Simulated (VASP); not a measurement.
**HfZrSi2: structure and properties in VASP**

Wanted: the relaxed cell of HfZrSi2 and its properties. The steps: rough relaxation of the start cell, relaxing cell and atoms (LDA), density, ELF and potential (LDA), band structure (LDA), total and projected DOS (LDA), volume scan with LDA, fit for LDA and vibrations at Γ (LDA). The cell is invented: it takes the structure of a Materials Project entry for HfZrC2 (space group 123 there), with some of its atoms replaced by other elements, volume scaled by an estimate. It may not be a known or stable phase.

Main program and level: VASP 6.6.1; LDA; plane waves and PAW (Hf_pv, Zr_sv, Si); invented cell.

## Step 1: Set-up

Before any relaxation, the start is as follows. The structure is tetragonal, space group P4/mmm (No. 123). Conventional cell: a = 3.554 Å, b = 3.554 Å, c = 5.017 Å, α = 90.00°, β = 90.00°, γ = 90.00°. Hf has 6 Si at 2.51 Å nearest. Nearest to Zr lie 6 Si at 2.51 Å. Si has 2 Hf at 2.51 Å and 4 Zr at 2.51 Å nearest. Nearest to Si lie 2 Zr at 2.51 Å and 4 Hf at 2.51 Å. It derives from HfZrC2. it takes the structure of a Materials Project entry for HfZrC2 (space group 123 there), with some of its atoms replaced by other elements, volume scaled by an estimate. Farther neighbours are not listed.

Coordinates:

```cif
data_structure
_symmetry_space_group_name_H-M 'P 1'
_symmetry_Int_Tables_number 1
_cell_length_a 3.5535
_cell_length_b 3.5535
_cell_length_c 5.0169
_cell_angle_alpha 90.000
_cell_angle_beta 90.000
_cell_angle_gamma 90.000
_cell_volume 63.35
loop_
_atom_site_label
_atom_site_type_symbol
_atom_site_fract_x
_atom_site_fract_y
_atom_site_fract_z
_atom_site_occupancy
Hf1 Hf 0.00000 0.00000 0.00000 1
Zr2 Zr 0.50000 0.50000 0.50000 1
Si3 Si 0.00000 0.00000 0.50000 1
Si4 Si 0.50000 0.50000 0.00000 1
```

## Step 2: Rough relaxation of the start cell

The start is only an estimate, so a cheap relaxation brings it near a minimum before any careful run. LDA, the lowest rung, knows the local density alone.

File INCAR:

```
SYSTEM = HfZrSi2
PREC = Normal
ENCUT = 400
EDIFF = 1E-05
NELM = 60
ISMEAR = 0
SIGMA = 0.05
LREAL = .FALSE.
ALGO = Fast
GGA = CA
NBANDS = 21
LORBIT = 11
LWAVE = .FALSE.
LCHARG = .FALSE.
KPAR = 2
IBRION = 2
NSW = 40
ISIF = 3
EDIFFG = -0.04
```

File POSCAR:

```
HfZrSi2
1.0
    3.5535020000      0.0000000000      0.0000000000
    0.0000000000      3.5535020000      0.0000000000
    0.0000000000      0.0000000000      5.0169000000
Hf Zr Si
1 1 2
Direct
    0.0000000000      0.0000000000      0.0000000000
    0.5000000000      0.5000000000      0.5000000000
    0.0000000000      0.0000000000      0.5000000000
    0.5000000000      0.5000000000      0.0000000000
```

File KPOINTS:

```
Automatic mesh
0
Gamma
5 5 3
0 0 0
```

PAW data sets: Hf_pv, Zr_sv and Si (LDA family, release 64).

The run is started by

```sh
mpirun -np 2 vasp_std
```

Output:

```text
[banner, memory and clock lines left out]
running    2 mpi-ranks, on    1 nodes
 distrk:  each k-point on    1 cores,    2 groups
 distr:  one band on    1 cores,    1 groups

 POSCAR found type information on POSCAR HfZrSi
 POSCAR found :  3 types and       4 ions
 LDA part: xc-table for (Slater(with rela. corr.)+CA(PZ))
 , standard interpolation
 POSCAR, INCAR and KPOINTS ok, starting setup
 FFT: planning ... GRIDC
 FFT: planning ... GRID_SOFT
 FFT: planning ... GRID
 WAVECAR not read
 entering main loop
       N       E                     dE             d eps       ncg     rms          rms(c)
DAV:   1     0.139865168267E+03    0.13987E+03   -0.13347E+04   504   0.112E+03
DAV:   2    -0.259996590393E+02   -0.16586E+03   -0.15992E+03   632   0.306E+02
DAV:   3    -0.352507068581E+02   -0.92510E+01   -0.91411E+01   888   0.517E+01
DAV:   4    -0.355108386592E+02   -0.26013E+00   -0.25965E+00   665   0.771E+00
DAV:   5    -0.355171587872E+02   -0.63201E-02   -0.63198E-02   779   0.108E+00    0.624E+01
RMM:   6    -0.340444653243E+02    0.14727E+01   -0.31273E+00   540   0.867E+00    0.363E+01
RMM:   7    -0.340764682451E+02   -0.32003E-01   -0.34586E+00   570   0.780E+00    0.655E+00
RMM:   8    -0.339742761464E+02    0.10219E+00   -0.81006E-01   525   0.519E+00    0.182E+00
RMM:   9    -0.339750753186E+02   -0.79917E-03   -0.90178E-02   591   0.179E+00    0.470E-01
RMM:  10    -0.339770341816E+02   -0.19589E-02   -0.22918E-02   713   0.607E-01    0.487E-01
RMM:  11    -0.339781274325E+02   -0.10933E-02   -0.74028E-03   728   0.303E-01    0.688E-01
RMM:  12    -0.339770865501E+02    0.10409E-02   -0.29891E-03   616   0.376E-01    0.241E-01
RMM:  13    -0.339770725734E+02    0.13977E-04   -0.19393E-03   623   0.238E-01    0.786E-02
RMM:  14    -0.339771176909E+02   -0.45117E-04   -0.45584E-04   659   0.103E-01    0.825E-02
RMM:  15    -0.339771323676E+02   -0.14677E-04   -0.17096E-04   530   0.485E-02    0.114E-01
RMM:  16    -0.339771386285E+02   -0.62610E-05   -0.64890E-05   423   0.265E-02
   1 F= -.33977139E+02 E0= -.33976410E+02  d E =-.339771E+02
 curvature:   0.00 expect dE= 0.000E+00 dE for cont linesearch  0.000E+00
 trial: gam= 0.00000 g(F)=  0.000E+00 g(S)=  0.358E+01 ort = 0.000E+00 (trialstep = 0.100E+01)
 search vector abs. value=  0.358E+01
 bond charge predicted
       N       E                     dE             d eps       ncg     rms          rms(c)
DAV:   1    -0.516257030728E+02   -0.17649E+02   -0.50397E+02   512   0.177E+02    0.549E+01
RMM:   2    -0.414461436987E+02    0.10180E+02   -0.50820E+01   601   0.494E+01    0.261E+01
RMM:   3    -0.352559960403E+02    0.61901E+01   -0.32858E+01   628   0.223E+01    0.144E+01
RMM:   4    -0.339198015029E+02    0.13362E+01   -0.37028E+00   638   0.103E+01    0.779E+00
RMM:   5    -0.336621216469E+02    0.25768E+00   -0.31211E+00   635   0.759E+00    0.218E+00
RMM:   6    -0.336593073799E+02    0.28143E-02   -0.52971E-01   676   0.400E+00    0.258E+00
RMM:   7    -0.336723290247E+02   -0.13022E-01   -0.23953E-01   747   0.204E+00    0.313E+00
RMM:   8    -0.337613906092E+02   -0.89062E-01   -0.26428E-01   704   0.180E+00    0.599E+00
RMM:   9    -0.336659370025E+02    0.95454E-01   -0.43279E-01   715   0.255E+00    0.178E+00
RMM:  10    -0.336715792867E+02   -0.56423E-02   -0.67931E-02   710   0.114E+00    0.227E+00
RMM:  11    -0.336727775437E+02   -0.11983E-02   -0.21290E-02   758   0.588E-01    0.175E+00
RMM:  12    -0.336741484779E+02   -0.13709E-02   -0.11343E-02   756   0.392E-01    0.183E+00
RMM:  13    -0.336727745659E+02    0.13739E-02   -0.99155E-03   683   0.462E-01    0.768E-01
RMM:  14    -0.336732497539E+02   -0.47519E-03   -0.52640E-03   722   0.303E-01    0.349E-01
RMM:  15    -0.336734350489E+02   -0.18529E-03   -0.29707E-03   687   0.210E-01    0.165E-01
RMM:  16    -0.336735241728E+02   -0.89124E-04   -0.20628E-03   675   0.175E-01    0.309E-01
RMM:  17    -0.336736125269E+02   -0.88354E-04   -0.11458E-03   645   0.133E-01    0.152E-01
RMM:  18    -0.336736835756E+02   -0.71049E-04   -0.75497E-04   573   0.101E-01    0.992E-02
RMM:  19    -0.336737392081E+02   -0.55632E-04   -0.49672E-04   501   0.786E-02    0.107E-01
RMM:  20    -0.336737612741E+02   -0.22066E-04   -0.37396E-04   552   0.766E-02    0.520E-02
RMM:  21    -0.336737766990E+02   -0.15425E-04   -0.26080E-04   502   0.624E-02    0.378E-02
RMM:  22    -0.336737933796E+02   -0.16681E-04   -0.19370E-04   463   0.531E-02    0.302E-02
RMM:  23    -0.336738052150E+02   -0.11835E-04   -0.14727E-04   452   0.460E-02    0.211E-02
RMM:  24    -0.336738136239E+02   -0.84089E-05   -0.11362E-04   454   0.420E-02    0.125E-02
RMM:  25    -0.336738215903E+02   -0.79664E-05   -0.89061E-05   414   0.352E-02
   2 F= -.33673822E+02 E0= -.33672792E+02  d E =0.303317E+00
[...]
3 F= -.34674565E+02 E0= -.34673356E+02  d E =-.697427E+00
[...]
4 F= -.34675750E+02 E0= -.34674538E+02  d E =-.698611E+00
[...]
5 F= -.34675686E+02 E0= -.34674480E+02  d E =-.698547E+00
[...]
6 F= -.34676389E+02 E0= -.34675333E+02  d E =-.703236E-03
 trial-energy change:   -0.000703  1 .order   -0.000448   -0.001671    0.000774
 step:   0.6950(harm=  0.6029)  dis= 0.00000  next Energy=   -34.676468 (dE=-0.783E-03)
 bond charge predicted
       N       E                     dE             d eps       ncg     rms          rms(c)
DAV:   1    -0.346767429417E+02   -0.35627E-03   -0.85947E-03   564   0.650E-01    0.190E-01
RMM:   2    -0.346764919884E+02    0.25095E-03   -0.26378E-04   548   0.104E-01    0.901E-02
RMM:   3    -0.346764132240E+02    0.78764E-04   -0.18478E-04   549   0.823E-02    0.544E-03
RMM:   4    -0.346764162408E+02   -0.30168E-05   -0.33907E-05   395   0.313E-02
   7 F= -.34676416E+02 E0= -.34675341E+02  d E =-.730654E-03
 curvature:  -0.27 expect dE=-0.124E-03 dE for cont linesearch -0.101E-05
 trial: gam= 0.01999 g(F)=  0.641E-64 g(S)=  0.467E-03 ort = 0.842E-04 (trialstep = 0.845E+00)
 search vector abs. value=  0.471E-03
 reached required accuracy - stopping structural energy minimisation
```

Elapsed: 17 s, on 2 MPI ranks of Intel Xeon Platinum 8259CL at 2.50GHz (Skylake/Cascade Lake), shared host; peak memory 0.25 GiB.

The logs omit lines about the potential files and the build; timing stands in the text.

Parts of OUTCAR (step 2):

```text
ion  position               nearest neighbor table
   1  0.000  0.000  0.000-   3 2.51   3 2.51   4 2.51   4 2.51   4 2.51   4 2.51   2 3.55   2 3.55
                             2 3.55   2 3.55   2 3.55   2 3.55   2 3.55   2 3.55
   2  0.500  0.500  0.500-   4 2.51   4 2.51   3 2.51   3 2.51   3 2.51   3 2.51   1 3.55   1 3.55
                             1 3.55   1 3.55   1 3.55   1 3.55   1 3.55   1 3.55
   3  0.000  0.000  0.500-   1 2.51   1 2.51   2 2.51   2 2.51   2 2.51   2 2.51
   4  0.500  0.500  0.000-   2 2.51   2 2.51   1 2.51   1 2.51   1 2.51   1 2.51

  LATTYP: Found a simple tetragonal cell.
 ALAT       =     3.5535020000
 C/A-ratio  =     1.4118185384

 Subroutine GETGRP returns: Found 16 space group operations
 (whereof 16 operations were pure point group operations)

The static configuration has the point symmetry D_4h.

 Found     12 irreducible k-points:

   k-points           NKPTS =     12   k-points in BZ     NKDIM =     12   number of bands    NBANDS=     21

   dimension x,y,z NGX =    18 NGY =   18 NGZ =   28
   dimension x,y,z NGXF=    36 NGYF=   36 NGZF=   56

   ENCUT  =  400.0 eV  29.40 Ry    5.42 a.u.   5.79  5.79  8.18*2*pi/ulx,y,z

   NELECT =      30.0000    total number of electrons

 k-points in reciprocal lattice and weights: Automatic mesh
   0.00000000  0.00000000  0.00000000       0.013
   0.20000000  0.00000000  0.00000000       0.053
   0.40000000  0.00000000  0.00000000       0.053
   0.20000000  0.20000000  0.00000000       0.053
   0.40000000  0.20000000  0.00000000       0.107
   0.40000000  0.40000000  0.00000000       0.053
   0.00000000  0.00000000  0.33333333       0.027
   0.20000000  0.00000000  0.33333333       0.107
   0.40000000  0.00000000  0.33333333       0.107
   0.20000000  0.20000000  0.33333333       0.107
   0.40000000  0.20000000  0.33333333       0.213
   0.40000000  0.40000000  0.33333333       0.107

 average (electrostatic) potential at core
       1 -34.6420       2 -75.3521       3 -82.3526       4 -82.2911

 E-fermi :   7.7436

 k-point     1 :       0.0000    0.0000    0.0000
  band No.  band energies     occupation
    ...
      9      -0.0754      2.00000
     10       4.9340      2.00000
     11       5.6094      2.00000
     12       7.7207      1.48238
     13       7.7207      1.48238
     14       7.8013      0.10299
     15       8.1209      0.00000
     16       8.1209      0.00000
     17       8.4950      0.00000
     18       8.5286      0.00000
    ...

 k-point     2 :       0.2000    0.0000    0.0000
  band No.  band energies     occupation
    ...
     11       4.9310      2.00000
     12       6.7666      2.00000
     13       6.8592      2.00000
     14       6.8711      2.00000
     15       7.1024      2.00000
     16       8.0265      0.00000
     17       8.1132      0.00000
     18       8.7355      0.00000
     19      10.8597      0.00000
     20      10.9388      0.00000
    ...

 k-point     3 :       0.4000    0.0000    0.0000
  band No.  band energies     occupation
    ...
     11       4.7047      2.00000
     12       5.0891      2.00000
     13       5.7521      2.00000
     14       5.9088      2.00000
     15       6.0458      2.00000
     16       8.8786      0.00000
     17       9.8943      0.00000
     18      10.1165      0.00000
     19      10.2405      0.00000
     20      11.5231      0.00000
    ...

  Total        0.1190009      0.1190009      0.1019019      0.0000000      0.0000000     -0.0000000
  in kB        2.6052522      2.6052522      2.2309095      0.0000000      0.0000000     -0.0000000
  external PRESSURE =       2.4804713 kB  Pullay stress =       0.0000000 kB

  energy-cutoff  :      400.00
  volume of cell :       73.18
      direct lattice vectors                 reciprocal lattice vectors
     3.734523490  0.000000000  0.000000000     0.267771779 -0.000000000 -0.000000000
     0.000000000  3.734523490  0.000000000     0.000000000  0.267771779 -0.000000000
     0.000000000  0.000000000  5.247355656     0.000000000 -0.000000000  0.190572179

 POSITION                                       TOTAL-FORCE (eV/Angst)
 -----------------------------------------------------------------------------------
      3.73452      0.00000      0.00000         0.000000      0.000000      0.000000
      1.86726      1.86726      2.62368        -0.000000     -0.000000      0.000000
      3.73452      0.00000      2.62368        -0.000000     -0.000000      0.000000
      1.86726      1.86726      0.00000        -0.000000     -0.000000      0.000000
 -----------------------------------------------------------------------------------
    total drift:                                0.000000     -0.000000      0.000000

  FREE ENERGIE OF THE ION-ELECTRON SYSTEM (eV)
  ---------------------------------------------------
  free  energy   TOTEN  =       -34.6764162408 eV

  energy  without entropy=      -34.6742666549  energy(sigma->0) =      -34.67534145

 reached required accuracy - stopping structural energy minimisation

 total charge
# of ion       s       p       d       tot
------------------------------------------
    1        0.298   6.421   1.760   8.479
    2        2.163   5.983   1.802   9.949
    3        0.810   0.989   0.000   1.800
    4        0.805   0.998   0.000   1.803
--------------------------------------------------
tot          4.076  14.392   3.562  22.030

[... 3 further parts left out ...]
```

CONTCAR:

```
HfZrSi2
   1.00000000000000
     3.7345234899284034    0.0000000000000000    0.0000000000000000
     0.0000000000000000    3.7345234899284034    0.0000000000000000
     0.0000000000000000    0.0000000000000000    5.2473556555875396
  Hf              Zr              Si
     1     1     2
Direct
     1.0000000000000000    0.0000000000000000    0.0000000000000000
     0.5000000000000000    0.5000000000000000    0.5000000000000000
     1.0000000000000000    0.0000000000000000    0.5000000000000000
     0.5000000000000000    0.5000000000000000    0.0000000000000000
```

The k-mesh is coarse for a metal. Harder data sets than Hf_pv exist (the GW ones), and pressures, volumes and forces can shift noticeably with them. This relaxation is a rough one on cheap settings, only to bring the start near its minimum. After so large a change of volume the plane waves of the start cell no longer fit, so the final stress carries a basis-set error. The run keeps the 16 symmetry operations of its start, so it cannot find a distortion of lower symmetry.

The steps of the relaxation:

| step | energy less that of the first step (eV) | largest force (eV/Å) | pressure (GPa) | volume (Å³) |
| --- | --- | --- | --- | --- |
| 1 | 0.0000 | 0.0000 | 25.16 | 63.35 |
| 2 | 0.3033 | 0.0000 | -17.53 | 89.00 |
| 3 | -0.6974 | 0.0000 | -0.81 | 73.78 |
| 4 | -0.6986 | 0.0000 | -0.18 | 73.39 |
| 5 | -0.6985 | 0.0000 | 0.19 | 73.18 |
| 6 | -0.6992 | 0.0000 | 0.27 | 73.19 |
| 7 | -0.6993 | 0.0000 | 0.25 | 73.18 |

| conventional cell, symmetrised | before | after | change |
| --- | --- | --- | --- |
| a (Å) | 3.554 | 3.735 | +5.1 % |
| b (Å) | 3.554 | 3.735 | +5.1 % |
| c (Å) | 5.017 | 5.247 | +4.6 % |
| volume (Å³/atom) | 15.84 | 18.30 | +15.5 % |

The relaxed structure:

```xyz
4
Lattice="3.7345 0.0000 0.0000 0.0000 3.7345 0.0000 0.0000 0.0000 5.2474" Properties=species:S:1:pos:R:3 pbc="T T T"
Hf    0.0000    0.0000    0.0000
Zr    1.8673    1.8673    2.6237
Si    0.0000    0.0000    2.6237
Si    1.8673    1.8673    0.0000
```

Numbers from this step:

```
electrons                       : 30
bands                           : 21
irreducible k-points            : 12
symmetry operations             : 16
free energy (TOTEN)             : -34.68 eV
energy at zero smearing         : -34.68 eV
Fermi energy                    : 7.744 eV
pressure                        : 0.2480 GPa
metallic                        : yes
SCF cycles over all ionic steps : 80
```

It ends with forces that vanish by symmetry and a pressure of 0.25 GPa.

(Continued in part 2 of 6.)

[Lines on the potential files, build, host, timing and source positions are cut from VASP's logs without a mark.]

[Logs are printed without paths, hosts, clocks, repeated set-up lines and the standing remarks that a program may print on its own settings, such as how far it seeks lower states.]

[Hosts, paths, dates, database ids (printed as entryN), source tags and the programs' standing remarks are cut or masked in the printed files.]

[A measured line is paired with the nearest computed mode of its activity, which favours agreement.]

[In band tables of VASP the shares of atoms and orbitals are scaled to a sum of 1 inside the atoms' spheres.]
